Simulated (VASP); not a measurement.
A convergence study with VASP on ZrN (rock salt): a few settings are varied, all else stays as given below, so the limit is that of these other settings. The cell's lengths are 1 % over those of the tabulated start and one atom is moved, so it is off equilibrium.

```xyz
2
Lattice="0.0000 2.3129 2.3129 2.3129 0.0000 2.3129 2.3129 2.3129 0.0000" Properties=species:S:1:pos:R:3 pbc="T T T"
Zr     0.0000     0.0000     0.0000
N      2.3735     2.3129     2.3129
```

Computed with PBEsol GGA, VASP's PBE PAW potentials (set 64) (plane waves; VASP 6.6.1). The last row used: 900 eV cut-off, 11×11×11 Γ-centred mesh, first-order Methfessel-Paxton smearing of 0.10 eV, potentials Zr_sv N_h.

Energies of different potentials or hybrids have different zeros.

```
setting                        E (eV/atom)  pressure (GPa)  plane waves
-----------------------------  -----------  --------------  -----------
ENCUT = 300, POTCAR Zr_sv N       -10.7441          -28.30          303
ENCUT = 400, POTCAR Zr_sv N       -10.7461          -13.75          462
ENCUT = 520, POTCAR Zr_sv N       -10.7441          -10.90          677
ENCUT = 700, POTCAR Zr_sv N       -10.7471          -10.98         1049
ENCUT = 900, POTCAR Zr_sv N       -10.7482          -10.80         1536
ENCUT = 300, POTCAR Zr_sv N_s     -10.7457          -12.06          303
ENCUT = 400, POTCAR Zr_sv N_s            ?               ?          462
ENCUT = 520, POTCAR Zr_sv N_s     -10.7478          -10.90          677
ENCUT = 700, POTCAR Zr_sv N_s     -10.7483          -10.76         1049
ENCUT = 900, POTCAR Zr_sv N_s     -10.7484          -10.76         1536
ENCUT = 300, POTCAR Zr_sv N_h            ?               ?          303
ENCUT = 400, POTCAR Zr_sv N_h     -10.5017          -55.18          462
ENCUT = 520, POTCAR Zr_sv N_h     -10.6691          -30.95          677
ENCUT = 700, POTCAR Zr_sv N_h     -10.7405          -14.72         1049
ENCUT = 900, POTCAR Zr_sv N_h     -10.7491          -11.05         1536
```

**Question.** What belongs in the gaps?

**Answer.** 
- ENCUT = 400, POTCAR Zr_sv N_s, E (eV/atom): -10.7460
- ENCUT = 400, POTCAR Zr_sv N_s, pressure (GPa): -11.04
- ENCUT = 300, POTCAR Zr_sv N_h, E (eV/atom): -10.4189
- ENCUT = 300, POTCAR Zr_sv N_h, pressure (GPa): -77.77

Left out are rungs that failed or repeat a setting and relaxations that didn't move; long series are thinned to 24 rows.

The compound is ZrN in the rock salt structure. The cell was not relaxed at this level, it is distorted from the ideal structure. The electron count is odd and the run is not spin-polarised, which forces a metal.
